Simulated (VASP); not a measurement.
Set up this calculation in VASP 6.6.1, as the native input.

```yaml
Task: density of states
Functional: PBE
Potentials_or_basis: VASP PAW PBE potentials, release 64 (As, Sb, O)
Cutoff: 520 eV
k_mesh: 3 × 3 × 4, shifted
Occupations: fermi-dirac, width 0.1 eV
Spin: no spin polarisation
Dipole_correction: no
k_mesh_for_the_DOS: 5 × 5 × 6
Occupations_for_the_DOS: tetrahedron
Further_INCAR_settings: ALGO = Fast; EDIFF = 1e-07; NBANDS = 46
```

Crystal: SbAsO4.

```
As Sb O
1.0
     5.80829   -0.20526    0.73269
     0.03242    6.42032    0.70649
     0.11783   -0.20019    5.36152
As Sb O
2 2 8
Direct
  0.19932 0.88155 0.04572
  0.39949 0.50110 0.26826
  0.93310 0.36967 0.09182
  0.67937 0.91241 0.25923
  0.27349 0.29451 0.69427
  0.72462 0.56989 0.58145
  0.96730 0.14860 0.59781
  0.63066 0.25369 0.53038
  0.61057 0.96177 0.76470
  0.07724 0.56998 0.62917
  0.46898 0.20384 0.98901
  0.40036 0.71349 0.65936
```

The cell was built by a generator and needn't be a form met in nature.

These files were run (other wordings do the same):

POSCAR

```
SbAsO4
1.0
    5.8082910000     -0.2052620000      0.7326870000
    0.0324220000      6.4203160000      0.7064950000
    0.1178320000     -0.2001890000      5.3615170000
As Sb O
2 2 8
Direct
    0.1993220000      0.8815550000      0.0457210000
    0.3994930000      0.5010990000      0.2682570000
    0.9331040000      0.3696700000      0.0918200000
    0.6793700000      0.9124130000      0.2592290000
    0.2734950000      0.2945110000      0.6942670000
    0.7246160000      0.5698910000      0.5814510000
    0.9673030000      0.1486030000      0.5978110000
    0.6306580000      0.2536910000      0.5303760000
    0.6105720000      0.9617740000      0.7647000000
    0.0772360000      0.5699750000      0.6291690000
    0.4689850000      0.2038360000      0.9890070000
    0.4003610000      0.7134860000      0.6593570000
```

INCAR.step1

```
SYSTEM = SbAsO4
ALGO = Fast
EDIFF = 1E-7
ENCUT = 520
GGA = PE
ISIF = 2
ISMEAR = -1
LASPH = .TRUE.
LCHARG = .TRUE.
LREAL = .FALSE.
LWAVE = .FALSE.
NBANDS = 46
NELM = 100
PREC = Accurate
SIGMA = 0.1
```

KPOINTS.step1

```
Automatic mesh
0
Gamma
  3 3 4
  0.5 0 0.5
```

INCAR.step2

```
SYSTEM = SbAsO4
ALGO = Fast
EDIFF = 1E-7
ENCUT = 520
GGA = PE
ICHARG = 11
ISIF = 2
ISMEAR = -5
LASPH = .TRUE.
LCHARG = .FALSE.
LORBIT = 11
LREAL = .FALSE.
LWAVE = .FALSE.
NBANDS = 46
NEDOS = 1001
NELM = 100
PREC = Accurate
SIGMA = 0.1
```

KPOINTS.step2

```
k-points
0
G
  5 5 6
  0 0 0
```

Potentials or basis: VASP PAW PBE potentials, release 64 (As, Sb, O).

The run is started by

```console
$ cat potpaw_PBE.64/As/POTCAR potpaw_PBE.64/Sb/POTCAR potpaw_PBE.64/O/POTCAR > POTCAR
$ cp INCAR.step1 INCAR
$ cp KPOINTS.step1 KPOINTS
$ mpirun -np 1 vasp_std > vasp.out
$ cp INCAR.step2 INCAR
$ cp KPOINTS.step2 KPOINTS
$ mpirun -np 1 vasp_std > vasp.out
```

It gave:

```yaml
Valence_electrons_inside_the_program's_atomic_spheres: As 2.42; Sb 2.11; O 4.63, 4.64, 4.66, 4.65, 4.68, 4.67
```

Caveat: the k mesh is coarse (spacing up to 0.36 Å⁻¹), so the values aren't converged.

Wall time 13 min on 1 thread of Intel(R) Xeon(R) Platinum 8259CL CPU @ 2.50GHz (Skylake/Cascade Lake) (shared host), peak memory 0.65 GiB.
